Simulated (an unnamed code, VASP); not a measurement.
# B (linear B chain): VASP beside the unnamed code

One calculation is typed for both programs; each brings its own data sets. How far apart do they land? The structure shown is the end of the unnamed-code relaxation below.

Calculated with the unnamed code; plane waves, with VASP 6.6.1 beside it; LDA.

## (1) Starting point

The cell holds 1 atom: 1 B. Its edges and angles: a = 7.500 Å, b = 7.500 Å, c = 1.539 Å, α = 90.0°, β = 90.0°, γ = 90.0°. Vacuum lies along a and b. The structure's axis is c.

## (2) the unnamed code: relaxation, LDA

The unnamed code runs on its default PAW (the set named soft_2) files.

This run makes the geometry at which the two programs are then compared.

File input.yaml:

```yaml
crystal:
  lattice:
    - [7.5, 0.0, 0.0]
    - [0.0, 7.5, 0.0]
    - [0.0, 0.0, 1.5624]
  atoms:
    - { symbol: B, position: [0.5, 0.5, 0.0], spin: 0.3 }
magnetization:
  spin_polarized: true
kpoints:
  mp_grid: { grid: [1, 1, 52] }
scf:
  occupations: { method: fermi_dirac, width: 0.05 }
hamiltonian:
  xc: lda
relax:
  cell: { fix: [a, b, alpha, beta, gamma] }
  max_steps: 60
```

Launch:

```sh
dft run input.yaml --threads 4 --pin off --max-ram 8192MiB --backend cpu --events-out ev --progress --plain --runs-dir out
```

Numbers of over 12 decimals in the logs are rounded to 6 here.

What it wrote:

```text
Engine: dft, aarch64-unknown-linux-gnu
Pseudopotentials: kind: paw
Pseudopotential: B, paw, valence charge 3, recommended cutoff 420 eV (normal), B.paw
Functional definition: SPW92
  exchange = slater_x
  correlation = pw_c
Crystal: 1 atoms, lattice volume = 87.885 Å³
Basis set: ecut = 420 eV, 1733 PW (Γ)
Bands: 6, of which v1, the nominal top of the filled ones, is band 2 counted from 1 (1 counted from 0)
Symmetry: 16 space group operations
Space group: P4/mmm (ITA 123), of the structure as read, at distance tolerance 4.4e-5 Å
Magnetic group: BNS 123.339 (UNI 999), of the structure as read, at distance tolerance 4.4e-5 Å
k-points: 27 of 52
Non-local potential: B, projectors of the file, l = 0: 2, l = 1: 2, l = 2: 1
PAW form: soft (Blöchl's): semilocal exchange-correlation on the pseudo side does not see the compensation charge
PAW frozen core: B, regenerated for the run's functional, and the local potential with it (the file was generated under x = pbe(κ = 0.804, μ = 0.219515), c = pbe(β = 0.066725))
PAW one-centre angular grid: B, 110 points (default); XC on 64 Gauss nodes
Initial density: superposition of atomic densities (neutral atoms: chi_scale 0, normalization atom)
Starting moments: Σ|m| = 0.3 μB on 1 of 1 site
Initial wavefunctions: pseudopotential atomic-orbital guess
Functional: x = slater, c = lda
SCF iter   1: F=—  HF=-148.445621 eV  |F-HF|=—  |Δ(HF+E_count)|=         —  Δρ=2.38e-2 (↑1.97e-2 ↓2.38e-2)  dr2=1.68e0  dr2_m=9.08e-3  M=0.121 μB ∫|m|=0.121 μB  β_m=0.30  ethr=3.10e-3  ⟨swp⟩=6.3  Hψ=2928  notcnv=0
preconditioner: auto → none  [insulator: Δε(μ)=0.122 eV  Ē_g=14.109 eV  σ=0.050 eV  W_gap=0.54  n_scr=8 (ndim 8)  ℏωp=6.9 eV  f_vac=0.588  D(μ)=0.60/eV (n_scr^D=4)  ε∞_Penn≈1.2]
SCF iter   2: F=—  HF=-147.931621 eV  |F-HF|=—  |Δ(HF+E_count)|=   5.14e-1  Δρ=1.45e-2 (↑1.16e-2 ↓1.45e-2)  dr2=5.19e-1  dr2_m=6.56e-3  M=0.096 μB ∫|m|=0.096 μB  β_m=0.30  ethr=3.10e-3  ⟨swp⟩=2.1  Hψ=1042  notcnv=0  defer=21
preconditioner: auto → LDOS  [metal: Δε(μ)=0.048 eV  Ē_g=13.295 eV  σ=0.050 eV  W_gap=0.24  n_scr=8 (ndim 8)  ℏωp=6.9 eV  f_vac=0.620  D(μ)=0.76/eV (n_scr^D=8)]
spin=Collinear: LDOS preconditioning applied to the charge; magnetization (m = ρ↑ − ρ↓) channel mixes plain (no charge-response kernel on spin).
SCF iter   3: F=—  HF=-147.721433 eV  |F-HF|=—  |Δ(HF+E_count)|=   2.10e-1  Δρ=4.02e-3 (↑4.02e-3 ↓3.09e-3)  dr2=1.67e-2  dr2_m=4.89e-3  M=0.068 μB ∫|m|=0.068 μB  β_m=0.30  ethr=3.10e-3  ⟨swp⟩=2.9  Hψ=649  notcnv=0  defer=21
SCF iter   4: F=—  HF=-147.720810 eV  |F-HF|=—  |Δ(HF+E_count)|=   6.23e-4  Δρ=2.81e-3 (↑2.81e-3 ↓2.56e-3)  dr2=5.61e-3  dr2_m=3.22e-3  M=0.050 μB ∫|m|=0.050 μB  β_m=0.30  ethr=5.58e-4  ⟨swp⟩=2.1  Hψ=605  notcnv=0  defer=33
SCF iter   5: F=—  HF=-147.721931 eV  |F-HF|=—  |Δ(HF+E_count)|=   1.12e-3  Δρ=1.70e-3 (↑1.70e-3 ↓1.61e-3)  dr2=1.60e-4  dr2_m=2.06e-3  M=0.036 μB ∫|m|=0.036 μB  β_m=0.30  ethr=1.87e-4  ⟨swp⟩=2.0  Hψ=460  notcnv=0  defer=33
SCF iter   6: F=—  HF=-147.723656 eV  |F-HF|=—  |Δ(HF+E_count)|=   1.72e-3  Δρ=1.30e-3 (↑1.30e-3 ↓1.30e-3)  dr2=3.78e-5  dr2_m=1.32e-3  M=0.026 μB ∫|m|=0.026 μB  β_m=0.30  ethr=5.32e-6  ⟨swp⟩=2.3  Hψ=428  notcnv=0  defer=33
SCF iter   7: F=—  HF=-147.724731 eV  |F-HF|=—  |Δ(HF+E_count)|=   1.07e-3  Δρ=1.02e-3 (↑1.01e-3 ↓1.02e-3)  dr2=4.53e-7  dr2_m=8.25e-4  M=0.019 μB ∫|m|=0.019 μB  β_m=0.30  ethr=1.26e-6  ⟨swp⟩=2.8  Hψ=521  notcnv=0  defer=33
SCF iter   8: F=—  HF=-147.725333 eV  |F-HF|=—  |Δ(HF+E_count)|=   6.03e-4  Δρ=7.93e-4 (↑7.93e-4 ↓7.92e-4)  dr2=1.54e-7  dr2_m=5.06e-4  M=0.015 μB ∫|m|=0.015 μB  β_m=0.30  ethr=3.33e-9  ⟨swp⟩=5.2  Hψ=813  notcnv=0
Mixer restart at iter 8: flushing history
spin-set hold released at iteration 8 (site moments contracting): the magnetisation degrees of freedom join the quasi-Newton model from the next iteration; the mixer history was flushed
SCF iter   9: F=—  HF=-147.725706 eV  |F-HF|=—  |Δ(HF+E_count)|=   3.73e-4  Δρ=6.17e-4 (↑6.17e-4 ↓6.16e-4)  dr2=8.42e-8  dr2_m=3.07e-4  M=0.011 μB ∫|m|=0.011 μB  β_m=0.62  ethr=3.33e-9  ⟨swp⟩=4.7  Hψ=775  notcnv=0
SCF iter  10: F=—  HF=-147.726277 eV  |F-HF|=—  |Δ(HF+E_count)|=   5.71e-4  Δρ=3.19e-5 (↑3.19e-5 ↓3.13e-5)  dr2=7.39e-10  dr2_m=8.03e-7  M=0.000 μB ∫|m|=0.000 μB  β_m=0.81  ethr=2.81e-9  ⟨swp⟩=6.2  Hψ=906  notcnv=0
SCF iter  11: F=—  HF=-147.726279 eV  |F-HF|=—  |Δ(HF+E_count)|=   1.29e-6  Δρ=7.92e-6 (↑7.92e-6 ↓7.88e-6)  dr2=3.31e-11  dr2_m=5.03e-8  M=0.000 μB ∫|m|=0.000 μB  β_m=0.91  ethr=2.46e-11  ⟨swp⟩=4.2  Hψ=719  notcnv=0
SCF iter  12: F=—  HF=-147.726279 eV  |F-HF|=—  |Δ(HF+E_count)|=   7.32e-8  Δρ=2.31e-7 (↑2.31e-7 ↓2.08e-7)  dr2=9.42e-13  dr2_m=3.84e-11  M=0.000 μB ∫|m|=0.000 μB  β_m=0.95  ethr=1.10e-12  ⟨swp⟩=3.7  Hψ=684  notcnv=0
[...]
SCF iter   3: F=—  HF=-147.733367 eV  |F-HF|=—  |Δ(HF+E_count)|=   2.22e-4  Δρ=4.04e-5 (↑4.04e-5 ↓3.98e-5)  dr2=2.87e-6  dr2_m=1.41e-7  M=0.000 μB ∫|m|=0.000 μB  β_m=0.66  ethr=1.66e-5  ⟨swp⟩=2.0  Hψ=406  notcnv=0
SCF iter   4: F=—  HF=-147.733366 eV  |F-HF|=—  |Δ(HF+E_count)|=   1.03e-6  Δρ=1.36e-5 (↑1.14e-5 ↓1.36e-5)  dr2=3.36e-7  dr2_m=1.10e-8  M=0.000 μB ∫|m|=0.000 μB  β_m=0.72  ethr=9.58e-8  ⟨swp⟩=2.2  Hψ=420  notcnv=0
iter 5 did not close the SCF: its close was put off for a magnetic moment that had not settled (scf_convergence_deferred on its scf_iter line)
SCF iter   5: F=-147.733366 eV  HF=-147.733366 eV  |F-HF|=9.48e-10  |Δ(HF+E_count)|=   1.26e-7  Δρ=9.92e-7 (↑9.92e-7 ↓9.03e-7)  dr2=1.70e-10  dr2_m=6.39e-10  M=0.000 μB ∫|m|=0.000 μB  β_m=0.86  ethr=3.33e-9  ⟨swp⟩=4.3  Hψ=770  notcnv=0
iter 6 did not close the SCF: its close was put off for a magnetic moment that had not settled (scf_convergence_deferred on its scf_iter line)
SCF iter   6: F=-147.733366 eV  HF=-147.733366 eV  |F-HF|=4.66e-12  |Δ(HF+E_count)|=   1.23e-9  Δρ=1.35e-7 (↑5.95e-8 ↓1.35e-7)  dr2=9.11e-12  dr2_m=5.74e-12  M=0.000 μB ∫|m|=0.000 μB  β_m=0.93  ethr=5.68e-12  ⟨swp⟩=1.0  Hψ=897  notcnv=0
SCF iter   7: F=-147.733366 eV  HF=-147.733366 eV  |F-HF|=1.42e-13  |Δ(HF+E_count)|=  8.24e-12  Δρ=1.45e-8 (↑1.45e-8 ↓1.33e-8)  dr2=1.60e-14  dr2_m=1.48e-13  M=0.000 μB ∫|m|=0.000 μB  ethr=1.00e-12  ⟨swp⟩=1.0  Hψ=846  notcnv=0
the starting moments were not kept: the SCF closed with an absolute magnetisation of 2.4e-7 μB, where they sum to 0.3 μB in size (1 site). That is at most 0.1 of that sum. Measured as dr2_m measures the in/out step, that magnetisation stands 1.6e-14 eV from none, at or under the dr2_threshold of 1.0e-7 eV: it is no larger than a step whose dr2_m would equal this threshold.
SCF 2 converged in 7 iterations: F = -147.733366 eV  dr2 = 1.60e-14
  greatest PAW one-centre occupation: 0.592 electrons in one spin orbital (limit 2), on the B atom at site 0 (counted from 0), in its partial waves of l = 0
relax step   2: F+E_penalty+E_count = -147.73336568 eV  Δ(F+E_penalty+E_count) = -7.087e-3 eV  max|allowed force component| = 0.000e0 eV/Å  Δτ_max = 0.0000 Å  P = -0.206 GPa  Ω = 87.058 Å³  energy of the carried Pulay correction = +1.516e-4 eV  fix = [a, b, alpha, beta, gamma]  reactions: a +0.059, b +0.059 GPa  (7 SCF iters, dr2 threshold 1.00e-7 eV, accepted)
[...]
relax step   3: F+E_penalty+E_count = -147.73455693 eV  Δ(F+E_penalty+E_count) = -1.191e-3 eV  max|allowed force component| = 0.000e0 eV/Å  Δτ_max = 0.0000 Å  P = +0.052 GPa  Ω = 86.556 Å³  energy of the carried Pulay correction = +2.442e-4 eV  fix = [a, b, alpha, beta, gamma]  reactions: a +0.059, b +0.059 GPa  (6 SCF iters, dr2 threshold 1.00e-7 eV, accepted)
[...]
relax step   4: F+E_penalty+E_count = -147.73434840 eV  Δ(F+E_penalty+E_count) = +2.085e-4 eV  max|allowed force component| = 0.000e0 eV/Å  Δτ_max = 0.0000 Å  P = +0.048 GPa  Ω = 86.556 Å³  fix = [a, b, alpha, beta, gamma]  reactions: a +0.057, b +0.057 GPa  stress off target by 2.94e-2 GPa on what of the cell is left free  SCF on the basis re-selected at this cell (its energy is not comparable with the rows above)  (4 SCF iters)
basis re-selected at this cell: Δ(F+E_penalty+E_count) = +2.085e-4 eV, ΔP = -0.004 GPa vs the last step (what re-selecting the basis moved, of the pressure what is left beyond the Pulay correction that the steps carried, after the strain that the cell walked since its last selection, with what the two solves' SCF thresholds leave and, on support functions, any second-order correction that the steps lacked; it is no measure of the basis error at this ecutwfc). This SCF's stress stands 2.94e-2 GPa from its target on what of the cell is left free (relax.cell.stress_tol is 5.00e-2 GPa) and its largest allowed force component is 0.00e0 eV/Å (relax.f_tol is 1.00e-2 eV/Å): [rest of the remark cut]
SCF converged after 4 iterations
Magnetization: 0.0000 μB (1.5000 up, 1.5000 down)
Absolute magnetization: 0.0000 μB (∫|ρ↑−ρ↓|, with the PAW one-centre terms)
Spin contamination: 0.0000 ħ² per cell (⟨S²⟩ above its minimum at these occupations)
Per-site moments (μB) at R_I (Å): [(1.1723320064849714e-8, 0.634742)]
Free energy (F): -147.734348 eV
Harris-Foulkes:  -147.734348 eV  (|F-HF|=2.27e-13)
Internal energy: -147.731195 eV  (E = F + TS)
E sigma→0 (E₀):  -147.732772 eV
Entropy (-TS):   -0.003153 eV (-3.153 meV/atom)
Fermi energy:    -4.745825 eV
--- Per-component energies (eV) ---
  E_band       = -25.770652
  E_kinetic    = 44.110222
  E_local      = -188.397533  (includes V_loc(G=0)·N_el)
  E_nonlocal   = 14.161702
  E_hartree    = 71.040293
  E_xc         = -29.279998
  E_vxc        = -34.511179  (∫ρ·V_xc dr)
  E_paw        = -72.672823  (= ΣΔE_a)
  E_vpaw       = -3.214446  (= ΣTr[D̂ρ^β])
  E_aug_tail   = -0.000003  (compensation charges beyond the density's cutoff)
  E_ewald      = 13.261110
  E_core_change = 0.045834  (= ΣΔE_core)
  E_smearing   = -0.003153  (= −TS)
  E_closure    = 0.000000  (closes the sum)
  Σ components = -147.734348   (vs F -147.734348, Δ=0.00e0)
--- Forces (eV/Å), atoms counted from 1 ---
  atom   1  B      0.00000000     0.00000000     0.00000000
  max |Σ_I F_I| component: 5.52e-30 eV/Å
--- Stress (GPa, compression-positive) ---
        0.057495       0.000000       0.000000
        0.000000       0.057495       0.000000
        0.000000       0.000000       0.029351
  P = ⅓ Tr σ = 0.0481 GPa (0.481 kbar)
--- Relaxed structure (3 steps of the walk, 3 accepted, 1 SCFs on fresh bases) ---
  F+E_penalty+E_count = -147.73434840 eV   max|allowed force component| = 0.000e0 eV/Å   (the final SCF, on the basis selected at the relaxed cell)
  cell:  # Å, volume = 86.5557 Å³
    - [7.5, 0.0, 0.0]
    - [0.0, 7.5, 0.0]
    - [0.0, 0.0, 1.538769]
  atoms:
    - { symbol: B, position: [0.5, 0.5, 0.0] }
```

Wall time 2.3 s (4 threads of Arm Neoverse V1, shared host).

## (3) VASP: single point, LDA

The same cell, functional (in two slightly different forms), mesh and smearing now go to VASP, with its own data sets.

Lines of VASP's logs that name or quote its potential files are left out.

File INCAR:

```
SYSTEM = B
PREC = Accurate
ENCUT = 500
EDIFF = 1E-06
NELM = 200
ISMEAR = -1
SIGMA = 0.05
LREAL = .FALSE.
ALGO = Normal
GGA = CA
NBANDS = 8
ISPIN = 2
MAGMOM = 0
LORBIT = 11
LWAVE = .FALSE.
LCHARG = .FALSE.
ISIF = 2
LASPH = .TRUE.
GGA_COMPAT = .FALSE.
```

File POSCAR:

```
B
1.0
    7.5000000000      0.0000000000      0.0000000000
    0.0000000000      7.5000000000      0.0000000000
    0.0000000000      0.0000000000      1.5387688873
B
1
Direct
    0.5000000000      0.5000000000      0.0000000000
```

File KPOINTS:

```
Automatic mesh
0
Gamma
1 1 52
0 0 0
```

Potentials, in the order of the species: B (LDA family, release 64).

Launch:

```sh
mpirun -np 1 vasp_std
```

What it wrote:

```text
[banner, memory and clock lines left out]
running    1 mpi-ranks, on    1 nodes
 distrk:  each k-point on    1 cores,    1 groups
 distr:  one band on    1 cores,    1 groups

 POSCAR found type information on POSCAR B
 POSCAR found :  1 types and       1 ions
 LDA part: xc-table for (Slater(with rela. corr.)+CA(PZ))
 , standard interpolation
 POSCAR, INCAR and KPOINTS ok, starting setup
 FFT: planning ... GRIDC
 FFT: planning ... GRID_SOFT
 FFT: planning ... GRID
 WAVECAR not read
 entering main loop
       N       E                     dE             d eps       ncg     rms          rms(c)
DAV:   1     0.628088968190E+01    0.62809E+01   -0.10836E+03   864   0.203E+02
DAV:   2    -0.596401399189E+01   -0.12245E+02   -0.99177E+01  1160   0.388E+01
DAV:   3    -0.629796701462E+01   -0.33395E+00   -0.33235E+00  1152   0.933E+00
DAV:   4    -0.629971772409E+01   -0.17507E-02   -0.17464E-02  1400   0.667E-01
DAV:   5    -0.629972052231E+01   -0.27982E-05   -0.27991E-05  1104   0.151E-02    0.448E+00
DAV:   6    -0.566749990638E+01    0.63222E+00   -0.66404E-01   896   0.292E+00    0.237E+00
DAV:   7    -0.542917713178E+01    0.23832E+00   -0.86924E-01  1064   0.323E+00    0.355E-01
DAV:   8    -0.543106540720E+01   -0.18883E-02   -0.13393E-02   896   0.623E-01    0.124E-01
DAV:   9    -0.543020814405E+01    0.85726E-03   -0.17438E-03  1152   0.144E-01    0.642E-02
DAV:  10    -0.543187426435E+01   -0.16661E-02   -0.37932E-03   880   0.181E-01    0.322E-02
DAV:  11    -0.543199965583E+01   -0.12539E-03   -0.11258E-04  1136   0.466E-02    0.122E-02
DAV:  12    -0.543229958221E+01   -0.29993E-03   -0.47539E-05   952   0.243E-02    0.629E-03
DAV:  13    -0.543236480873E+01   -0.65227E-04   -0.28699E-06   984   0.575E-03    0.292E-03
DAV:  14    -0.543241501351E+01   -0.50205E-04   -0.57434E-06   912   0.818E-03    0.219E-03
DAV:  15    -0.543242172414E+01   -0.67106E-05   -0.71541E-07  1008   0.304E-03    0.847E-04
DAV:  16    -0.543242206015E+01   -0.33601E-06   -0.20191E-07  1032   0.164E-03
   1 F= -.54324221E+01 E0= -.54308449E+01  d E =-.315423E-02  mag=     0.0000
```

OUTCAR, selected parts (step 3):

```text
ion  position               nearest neighbor table
   1  0.500  0.500  0.000-

  LATTYP: Found a simple tetragonal cell.
 ALAT       =     7.5000000000
 C/A-ratio  =     0.2051691850

 Subroutine GETGRP returns: Found 16 space group operations
 (whereof 16 operations were pure point group operations)

The static configuration has the point symmetry D_4h.

 Found     27 irreducible k-points:

   k-points           NKPTS =     27   k-points in BZ     NKDIM =     27   number of bands    NBANDS=      8

   dimension x,y,z NGX =    56 NGY =   56 NGZ =   12
   dimension x,y,z NGXF=   112 NGYF=  112 NGZF=   24

   ENCUT  =  500.0 eV  36.75 Ry    6.06 a.u.  13.67 13.67  2.81*2*pi/ulx,y,z

   NELECT =       3.0000    total number of electrons

 k-points in reciprocal lattice and weights: Automatic mesh
   0.00000000  0.00000000  0.00000000       0.019
   0.00000000  0.00000000  0.01923077       0.038
   0.00000000  0.00000000  0.03846154       0.038
   0.00000000  0.00000000  0.05769231       0.038
   0.00000000  0.00000000  0.07692308       0.038
   0.00000000  0.00000000  0.09615385       0.038
   0.00000000  0.00000000  0.11538462       0.038
   0.00000000  0.00000000  0.13461538       0.038
   0.00000000  0.00000000  0.15384615       0.038
[...]
0.00000000  0.00000000  0.48076923       0.038
   0.00000000  0.00000000  0.50000000       0.019

 average (electrostatic) potential at core
       1 -41.4597

 E-fermi :  -4.9893

 spin component 1
 k-point     1 :       0.0000    0.0000    0.0000
  band No.  band energies     occupation
      1     -12.9003      1.00000
      2      -5.9442      1.00000
      3      -5.9442      1.00000
      4      -0.0390      0.00000
      5       1.7954      0.00000
      6       2.8236      0.00000
      7       2.8236      0.00000
      8       3.2837      0.00000

 k-point     2 :       0.0000    0.0000    0.0192
  band No.  band energies     occupation
      1     -12.8861      1.00000
      2      -5.9217      1.00000
      3      -5.9217      1.00000
      4      -0.0168      0.00000
      5       1.8189      0.00000
      6       2.8469      0.00000
      7       2.8469      0.00000
      8       3.3072      0.00000

 k-point     3 :       0.0000    0.0000    0.0385
  band No.  band energies     occupation
      1     -12.8435      1.00000
      2      -5.8542      1.00000
      3      -5.8542      1.00000
      4       0.0496      0.00000
      5       1.8894      0.00000
      6       2.9166      0.00000
      7       2.9166      0.00000
      8       3.3777      0.00000

 k-point     4 :       0.0000    0.0000    0.0577
  band No.  band energies     occupation
      1     -12.7727      1.00000
      2      -5.7417      1.00000
      3      -5.7417      1.00000
      4       0.1602      0.00000
      5       2.0068      0.00000
      6       3.0327      0.00000
      7       3.0327      0.00000
      8       3.4951      0.00000

 k-point     5 :       0.0000    0.0000    0.0769
  band No.  band energies     occupation
      1     -12.6741      1.00000
      2      -5.5842      0.99999
      3      -5.5842      0.99999
      4       0.3148      0.00000
      5       2.1713      0.00000
      6       3.1953      0.00000
      7       3.1953      0.00000
      8       3.6596      0.00000

 k-point     6 :       0.0000    0.0000    0.0962
  band No.  band energies     occupation
      1     -12.5483      1.00000
      2      -5.3820      0.99961
      3      -5.3820      0.99961
      4       0.5132      0.00000
      5       2.3827      0.00000
      6       3.4043      0.00000
      7       3.4043      0.00000
      8       3.8710      0.00000

  Total        0.0283822      0.0283822      0.0071329      0.0000000      0.0000000      0.0000000
  in kB        0.5253653      0.5253653      0.1320332      0.0000000      0.0000000      0.0000000
  external PRESSURE =       0.3942546 kB  Pullay stress =       0.0000000 kB

  energy-cutoff  :      500.00
  volume of cell :       86.56
      direct lattice vectors                 reciprocal lattice vectors
     7.500000000  0.000000000  0.000000000     0.133333333  0.000000000  0.000000000
     0.000000000  7.500000000  0.000000000     0.000000000  0.133333333  0.000000000
     0.000000000  0.000000000  1.538768887     0.000000000  0.000000000  0.649870171

 POSITION                                       TOTAL-FORCE (eV/Angst)
 -----------------------------------------------------------------------------------
      3.75000      3.75000      0.00000         0.000000      0.000000      0.000000
 -----------------------------------------------------------------------------------
    total drift:                                0.000000      0.000000     -0.000000

  FREE ENERGIE OF THE ION-ELECTRON SYSTEM (eV)
  ---------------------------------------------------
  free  energy   TOTEN  =        -5.4324220601 eV

  energy  without entropy=       -5.4292678316  energy(sigma->0) =       -5.43084495

 total charge
# of ion       s       p       d       tot
------------------------------------------
    1        0.798   1.144   0.000   1.942

 magnetization (x)
# of ion       s       p       d       tot
------------------------------------------
    1        0.000  -0.000   0.000   0.000

[... 1 further part left out ...]
```

This run allows spin, but its moments start at zero, where symmetry between the spins tends to hold them. Its electron count is odd, so without a moment it is a metal by construction.

## (4) Comparison

Known differences besides the potentials themselves: the two LDA forms differ slightly; the cutoff is 420 eV in the unnamed code and 500 eV in VASP; VASP's log shows a relativistic correction to its local exchange, the unnamed code's none; the unnamed code's pressure holds a Pulay correction, VASP's none. Total energies have different zeros and are not compared.

The two programs side by side:

```csv
quantity,unnamed code,VASP,difference
pressure (GPa),0.05,0.04,+0.01
```

## (5) Results

- difference in pressure (single point, LDA): 0.0087 GPa

What this shows: The difference in pressure is 0.0087 GPa (single point, LDA), within the 1 GPa picked in this series as the mark of a large difference. How closely two codes agree says nothing of how well the functional describes the real material.

[Lines on the potential files, build, host, timing and source positions are cut from VASP's logs without a mark.]

[Logs are printed without paths, hosts, clocks, repeated set-up lines and the standing remarks that a program may print on its own settings, such as how far it seeks lower states.]

[Hosts, paths, dates, database ids (printed as entryN), source tags and the programs' standing remarks are cut or masked in the printed files.]

[VASP runs that did not converge can be left out without a line of their own.]
